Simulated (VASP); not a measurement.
# MnI with r2SCAN + U: from relaxation to properties, part 2 of 6

Aim: relax MnI, then compute properties on the relaxed cell. The cell is invented: it takes the structure of COD entry 9004456, CuI (space group 216 there), with some of its atoms replaced by other elements, volume scaled by an estimate. It may not be a known or stable phase. Left out of this account: 2 further runs (core levels: core levels are not valid at this level; relaxation: a spoilt try).

VASP 6.6.1, plane waves and PAW; the level of theory is named at each step.

Still holding for the runs below: The cell holds one magnetic atom, so no antiferromagnetic order fits into it. The k-mesh is coarse for a metal.

So far, moment of the cell, from the last line of the log (μB): step 2 (relaxing cell and atoms (r2SCAN + U)) -5.98. The relaxed cell has a = 7.277 Å (conventional setting).

**3. Second relaxation**

Level of this step: r2SCAN, DFT+U (Mn d 6 eV), spin-polarised from a ferromagnetic start (one magnetic atom a cell); plane waves and PAW (I, Mn_pv); invented cell (VASP).

The basis stayed that of the start cell while the cell moved. A rerun from the cell reached resets it; the error of the finite cutoff stays. The mesh changes with the cell too.

File INCAR:

```
SYSTEM = MnI
PREC = Accurate
ENCUT = 400
EDIFF = 1E-06
NELM = 100
ISMEAR = -1
SIGMA = 0.05
LREAL = .FALSE.
ALGO = Normal
METAGGA = R2SCAN
LASPH = .TRUE.
ISPIN = 2
MAGMOM = 0 4
LDAU = .TRUE.
LDAUTYPE = 2
LDAUL = -1 2
LDAUU = 0 6
LDAUJ = 0 0
LDAUPRINT = 1
LMAXMIX = 4
LORBIT = 11
LWAVE = .FALSE.
LCHARG = .FALSE.
IBRION = 2
NSW = 60
ISIF = 3
EDIFFG = -0.01
```

File POSCAR:

```
MnI
1.0
    0.0000000000      3.6386650177      3.6386650177
    3.6386650177      0.0000000000      3.6386650177
    3.6386650177      3.6386650177      0.0000000000
I Mn
1 1
Direct
    0.0000000000      0.0000000000      0.0000000000
    0.2500000000      0.2500000000      0.2500000000
```

File KPOINTS:

```
Automatic mesh
0
Gamma
5 5 5
0 0 0
```

PAW data sets: I and Mn_pv (PBE family, release 64).

On the command line:

```
mpirun -np 1 vasp_std
```

The log of the run:

```text
[banner, memory and clock lines left out]
running    1 mpi-ranks, on    1 nodes
 distrk:  each k-point on    1 cores,    1 groups
 distr:  one band on    1 cores,    1 groups

 POSCAR found type information on POSCAR I Mn
 POSCAR found :  2 types and       2 ions
 [... a notice as in an earlier step ...]

 LDA part: xc-table for (None), standard interpolation
 POSCAR, INCAR and KPOINTS ok, starting setup
 FFT: planning ... GRIDC
 FFT: planning ... GRID_SOFT
 FFT: planning ... GRID
 WAVECAR not read
 entering main loop
       N       E                     dE             d eps       ncg     rms          rms(c)
DAV:   1     0.542315920690E+02    0.54232E+02   -0.97275E+03   800   0.901E+02
DAV:   2    -0.338947245656E+02   -0.88126E+02   -0.83969E+02   696   0.221E+02
DAV:   3    -0.383708627494E+02   -0.44761E+01   -0.44354E+01   824   0.529E+01
DAV:   4    -0.384379227548E+02   -0.67060E-01   -0.67054E-01   696   0.668E+00
DAV:   5    -0.384395650363E+02   -0.16423E-02   -0.16423E-02   784   0.113E+00    0.106E+01
DAV:   6    -0.368521602346E+02    0.15874E+01   -0.14643E+01   640   0.396E+01    0.104E+01
DAV:   7    -0.376180391146E+02   -0.76588E+00   -0.10007E+00   664   0.830E+00    0.517E+00
DAV:   8    -0.376719889786E+02   -0.53950E-01   -0.95931E-02   744   0.291E+00    0.285E+00
DAV:   9    -0.376825952521E+02   -0.10606E-01   -0.41044E-02   752   0.169E+00    0.632E-01
DAV:  10    -0.376869556620E+02   -0.43604E-02   -0.11324E-02   712   0.921E-01    0.248E-01
DAV:  11    -0.376883608604E+02   -0.14052E-02   -0.25391E-03   688   0.424E-01    0.948E-02
DAV:  12    -0.376885944832E+02   -0.23362E-03   -0.62690E-04   656   0.213E-01    0.604E-02
DAV:  13    -0.376887837737E+02   -0.18929E-03   -0.93231E-05   672   0.767E-02    0.346E-02
DAV:  14    -0.376888070400E+02   -0.23266E-04   -0.18180E-05   680   0.335E-02    0.157E-02
DAV:  15    -0.376888082023E+02   -0.11623E-05   -0.17209E-05   624   0.291E-02    0.672E-03
DAV:  16    -0.376888080898E+02    0.11256E-06   -0.50443E-06   592   0.178E-02
   1 F= -.37688808E+02 E0= -.37687887E+02  d E =-.376888E+02  mag=     5.9838
 curvature:   0.00 expect dE= 0.000E+00 dE for cont linesearch  0.000E+00
 trial: gam= 0.00000 g(F)=  0.303E-42 g(S)=  0.431E-02 ort = 0.000E+00 (trialstep = 0.100E+01)
 search vector abs. value=  0.431E-02
 bond charge predicted
       N       E                     dE             d eps       ncg     rms          rms(c)
DAV:   1    -0.377568001692E+02   -0.67992E-01   -0.14175E+00   720   0.141E+01    0.279E+00
DAV:   2    -0.376897414963E+02    0.67059E-01   -0.13643E-01   728   0.421E+00    0.209E+00
DAV:   3    -0.376941235887E+02   -0.43821E-02   -0.25151E-02   656   0.141E+00    0.578E-01
DAV:   4    -0.376924166144E+02    0.17070E-02   -0.45854E-03   776   0.500E-01    0.427E-01
DAV:   5    -0.376918874268E+02    0.52919E-03   -0.14594E-03   640   0.249E-01    0.160E-01
DAV:   6    -0.376919309825E+02   -0.43556E-04   -0.42906E-04   696   0.176E-01    0.704E-02
DAV:   7    -0.376919112669E+02    0.19716E-04   -0.62711E-05   688   0.525E-02    0.291E-02
DAV:   8    -0.376919237047E+02   -0.12438E-04   -0.96441E-06   720   0.285E-02    0.841E-03
DAV:   9    -0.376919202317E+02    0.34730E-05   -0.16112E-06   616   0.109E-02    0.398E-03
DAV:  10    -0.376919184928E+02    0.17389E-05   -0.89452E-07   584   0.665E-03    0.181E-03
DAV:  11    -0.376919195588E+02   -0.10661E-05   -0.11290E-07   392   0.281E-03    0.638E-04
DAV:  12    -0.376919196467E+02   -0.87861E-07   -0.29102E-08   352   0.128E-03
   2 F= -.37691920E+02 E0= -.37691005E+02  d E =-.311156E-02  mag=     5.9839
 trial-energy change:   -0.003112  1 .order   -0.003109   -0.004313   -0.001904
 step:   1.7905(harm=  1.7905)  dis= 0.00000  next Energy=   -37.692669 (dE=-0.386E-02)
 bond charge predicted
       N       E                     dE             d eps       ncg     rms          rms(c)
DAV:   1    -0.377329061481E+02   -0.40987E-01   -0.87578E-01   720   0.110E+01    0.219E+00
DAV:   2    -0.376913444270E+02    0.41562E-01   -0.84932E-02   728   0.331E+00    0.163E+00
DAV:   3    -0.376940545485E+02   -0.27101E-02   -0.15702E-02   656   0.111E+00    0.452E-01
DAV:   4    -0.376930058799E+02    0.10487E-02   -0.27463E-03   776   0.383E-01    0.332E-01
DAV:   5    -0.376926846929E+02    0.32119E-03   -0.89060E-04   640   0.193E-01    0.126E-01
DAV:   6    -0.376927172635E+02   -0.32571E-04   -0.26092E-04   696   0.136E-01    0.550E-02
DAV:   7    -0.376927039146E+02    0.13349E-04   -0.38761E-05   696   0.410E-02    0.226E-02
DAV:   8    -0.376927114918E+02   -0.75772E-05   -0.59320E-06   688   0.221E-02    0.669E-03
DAV:   9    -0.376927088874E+02    0.26044E-05   -0.95128E-07   608   0.837E-03    0.328E-03
DAV:  10    -0.376927073055E+02    0.15818E-05   -0.51516E-07   552   0.505E-03    0.142E-03
DAV:  11    -0.376927078179E+02   -0.51236E-06   -0.73565E-08   392   0.220E-03
   3 F= -.37692708E+02 E0= -.37691793E+02  d E =-.389973E-02  mag=     5.9840
 curvature:  -0.90 expect dE=-0.135E-05 dE for cont linesearch -0.135E-05
 trial: gam=-0.01836 g(F)=  0.850E-43 g(S)=  0.151E-05 ort = 0.807E-04 (trialstep = 0.116E+01)
 search vector abs. value=  0.629E-09
 reached required accuracy - stopping structural energy minimisation
```

Wall time 8.4 min (1 MPI rank of AMD EPYC 7R43, shared host); peak memory 0.23 GiB.

Parts of OUTCAR (step 3):

```text
  LATTYP: Found a face centered cubic cell.
 ALAT       =     7.2773300354

The static configuration has the point symmetry T_d .

 Found     10 irreducible k-points:

   k-points           NKPTS =     10   k-points in BZ     NKDIM =     10   number of bands    NBANDS=     16

   dimension x,y,z NGX =    36 NGY =   36 NGZ =   36
   dimension x,y,z NGXF=    72 NGYF=   72 NGZF=   72

   ENCUT  =  400.0 eV  29.40 Ry    5.42 a.u.   8.39  8.39  8.39*2*pi/ulx,y,z

   NELECT =      20.0000    total number of electrons

atom =   2  type =  2  l = 2

 onsite density matrix

spin component  1

  0.9475 -0.0000 -0.0000 -0.0000  0.0000
 -0.0000  0.9475  0.0000 -0.0000  0.0000
 -0.0000  0.0000  0.9457  0.0000 -0.0000
 -0.0000 -0.0000  0.0000  0.9475 -0.0000
  0.0000  0.0000 -0.0000 -0.0000  0.9457

spin component  2

  0.0077  0.0000  0.0000  0.0000 -0.0000
  0.0000  0.0077 -0.0000  0.0000 -0.0000
  0.0000 -0.0000  0.0014 -0.0000  0.0000
  0.0000  0.0000 -0.0000  0.0077 -0.0000
 -0.0000 -0.0000  0.0000 -0.0000  0.0014

 occupancies and eigenvectors

  o =  0.0014  v =  0.0000  0.0000  0.0000  0.0000  0.0000 -0.0000 -0.0000  0.0127  0.0000 -0.9999      0.0000  0.0000  0.0000  0.0000  0.0000  0.0000  0.0000  0.0000  0.0000  0.0000
  o =  0.0014  v =  0.0000  0.0000  0.0000  0.0000  0.0000  0.0000  0.0000 -0.9999 -0.0000 -0.0127      0.0000  0.0000  0.0000  0.0000  0.0000  0.0000  0.0000  0.0000  0.0000  0.0000
  o =  0.0077  v =  0.0000  0.0000  0.0000  0.0000  0.0000  0.0002 -0.0010 -0.0000 -1.0000 -0.0000      0.0000  0.0000  0.0000  0.0000  0.0000  0.0000  0.0000  0.0000  0.0000  0.0000
  o =  0.0077  v =  0.0000  0.0000  0.0000  0.0000  0.0000  0.0011 -1.0000 -0.0000  0.0010  0.0000      0.0000  0.0000  0.0000  0.0000  0.0000  0.0000  0.0000  0.0000  0.0000  0.0000
  o =  0.0077  v =  0.0000  0.0000  0.0000  0.0000  0.0000  1.0000  0.0011  0.0000  0.0002 -0.0000      0.0000  0.0000  0.0000  0.0000  0.0000  0.0000  0.0000  0.0000  0.0000  0.0000
  o =  0.9457  v =  0.0000  0.0000 -0.9934 -0.0000 -0.1143  0.0000  0.0000  0.0000  0.0000  0.0000      0.0000  0.0000  0.0000  0.0000  0.0000  0.0000  0.0000  0.0000  0.0000  0.0000
  o =  0.9457  v =  0.0000 -0.0000  0.1143 -0.0000 -0.9934  0.0000  0.0000  0.0000  0.0000  0.0000      0.0000  0.0000  0.0000  0.0000  0.0000  0.0000  0.0000  0.0000  0.0000  0.0000
  o =  0.9475  v =  1.0000  0.0000  0.0000  0.0000  0.0000  0.0000  0.0000  0.0000  0.0000  0.0000      0.0000  0.0000  0.0000  0.0000  0.0000  0.0000  0.0000  0.0000  0.0000  0.0000
  o =  0.9475  v =  0.0000 -0.5506 -0.0000  0.8348 -0.0000  0.0000  0.0000  0.0000  0.0000  0.0000      0.0000  0.0000  0.0000  0.0000  0.0000  0.0000  0.0000  0.0000  0.0000  0.0000
  o =  0.9475  v =  0.0000 -0.8348 -0.0000 -0.5506  0.0000  0.0000  0.0000  0.0000  0.0000  0.0000      0.0000  0.0000  0.0000  0.0000  0.0000  0.0000  0.0000  0.0000  0.0000  0.0000

 E-fermi :   2.5474

 spin component 1
 k-point     1 :       0.0000    0.0000    0.0000
  band No.  band energies     occupation
    ...
      9      -5.6561      1.00000
     10      -1.2349      1.00000
     11      -1.2349      1.00000
     12      -1.2349      1.00000
     13      -0.0777      1.00000
     14       4.7701      0.00000
     15       4.7702      0.00000
     16       4.7702      0.00000

 k-point     2 :       0.2000    0.0000    0.0000
  band No.  band energies     occupation
    ...
      9      -5.6561      1.00000
     10      -2.1886      1.00000
     11      -1.3355      1.00000
     12      -1.3355      1.00000
     13       0.8272      1.00000
     14       4.5009      0.00000
     15       4.9885      0.00000
     16       4.9885      0.00000

 k-point     3 :       0.4000    0.0000    0.0000
  band No.  band energies     occupation
    ...
      9      -5.6509      1.00000
     10      -3.0817      1.00000
     11      -1.4869      1.00000
     12      -1.4869      1.00000
     13       1.3586      1.00000
     14       5.0593      0.00000
     15       5.1459      0.00000
     16       5.1459      0.00000

 k-point     4 :       0.2000    0.2000    0.0000
  band No.  band energies     occupation
    ...
      9      -5.6513      1.00000
     10      -2.2256      1.00000
     11      -1.4968      1.00000
     12      -1.4968      1.00000
     13       1.1675      1.00000
     14       3.9331      0.00000
     15       5.3646      0.00000
     16       5.3646      0.00000

  Total        0.0045685      0.0045685      0.0045685     -0.0000000     -0.0000000     -0.0000000
  in kB        0.0736138      0.0736138      0.0736138     -0.0000000     -0.0000000     -0.0000000
  external PRESSURE =       0.0736138 kB  Pullay stress =       0.0000000 kB

  energy-cutoff  :      400.00
  volume of cell :       99.43
      direct lattice vectors                 reciprocal lattice vectors
    -0.000000000  3.677030487  3.677030487    -0.135979291  0.135979291  0.135979291
     3.677030487  0.000000000  3.677030487     0.135979291 -0.135979291  0.135979291
     3.677030487  3.677030487 -0.000000000     0.135979291  0.135979291 -0.135979291

 POSITION                                       TOTAL-FORCE (eV/Angst)
 -----------------------------------------------------------------------------------
      0.00000      0.00000      0.00000        -0.000000     -0.000000      0.000000
      1.83852      1.83852      1.83852         0.000000      0.000000     -0.000000
 -----------------------------------------------------------------------------------
    total drift:                                0.000028      0.000028      0.000028

  FREE ENERGIE OF THE ION-ELECTRON SYSTEM (eV)
  ---------------------------------------------------
  free  energy   TOTEN  =       -37.6927078179 eV

  energy  without entropy=      -37.6908788619  energy(sigma->0) =      -37.69179334

 total charge
# of ion       s       p       d       tot
------------------------------------------
    1        1.513   2.816   0.015   4.343
    2        0.396   6.047   4.748  11.191
--------------------------------------------------
tot          1.909   8.863   4.763  15.534

 magnetization (x)
# of ion       s       p       d       tot
------------------------------------------
    1        0.035   0.102   0.012   0.149
    2        0.312   0.026   4.697   5.036
--------------------------------------------------
tot          0.348   0.127   4.709   5.184

[... 2 parts as in an earlier step ...]

[... 11 further parts left out ...]
```

CONTCAR:

```
MnI
   1.00000000000000
    -0.0000000000000000    3.6770304867580927    3.6770304867580927
     3.6770304867580927    0.0000000000000000    3.6770304867580927
     3.6770304867580927    3.6770304867580927   -0.0000000000000000
  I               Mn
     1     1
Direct
     0.0000000000000000    0.0000000000000000    0.0000000000000000
     0.2500000000000000    0.2500000000000000    0.2500000000000000
```

Step by step:

```csv
step,energy less that of the first step (eV),largest force (eV/Å),pressure (GPa),volume (Å³)
1,0.0000,0.0000,0.41,96.35
2,-0.0031,0.0000,0.18,98.06
3,-0.0039,0.0000,0.01,99.43
```

```csv
"conventional cell, symmetrised",before,after,change
a (Å),7.277,7.354,+1.1 %
b (Å),7.277,7.354,+1.1 %
c (Å),7.277,7.354,+1.1 %
volume (Å³/atom),48.18,49.72,+3.2 %
```

The relaxed structure:

```cif
data_structure
_symmetry_space_group_name_H-M 'P 1'
_symmetry_Int_Tables_number 1
_cell_length_a 5.2001
_cell_length_b 5.2001
_cell_length_c 5.2001
_cell_angle_alpha 60.000
_cell_angle_beta 60.000
_cell_angle_gamma 60.000
_cell_volume 99.43
loop_
_atom_site_label
_atom_site_type_symbol
_atom_site_fract_x
_atom_site_fract_y
_atom_site_fract_z
_atom_site_occupancy
I1 I 0.00000 0.00000 0.00000 1
Mn2 Mn 0.25000 0.25000 0.25000 1
```

This step gave:

- irreducible k-points: 10
- free energy (TOTEN): -37.69 eV
- energy at zero smearing: -37.69 eV
- Fermi energy: 2.547 eV
- pressure: 0.007361 GPa
- moment of the cell, from the last line of the log: 5.984 μB
- SCF cycles over all ionic steps: 39

Spin moment in the PAW sphere by atom:

```csv
atom,spin moment in the PAW sphere (μB)
I1,0.15
Mn2,5.04
```

It ends with forces that vanish by symmetry and a pressure of 0.01 GPa.

(Continued in part 3 of 6.)

[Lines on the potential files, build, host, timing and source positions are cut from VASP's logs without a mark.]

[Logs are printed without paths, hosts, clocks, repeated set-up lines and the standing remarks that a program may print on its own settings, such as how far it seeks lower states.]

[Hosts, paths, dates, database ids (printed as entryN), source tags and the programs' standing remarks are cut or masked in the printed files.]

[A measured line is paired with the nearest computed mode of its activity, which favours agreement.]

[In band tables of VASP the shares of atoms and orbitals are scaled to a sum of 1 inside the atoms' spheres.]
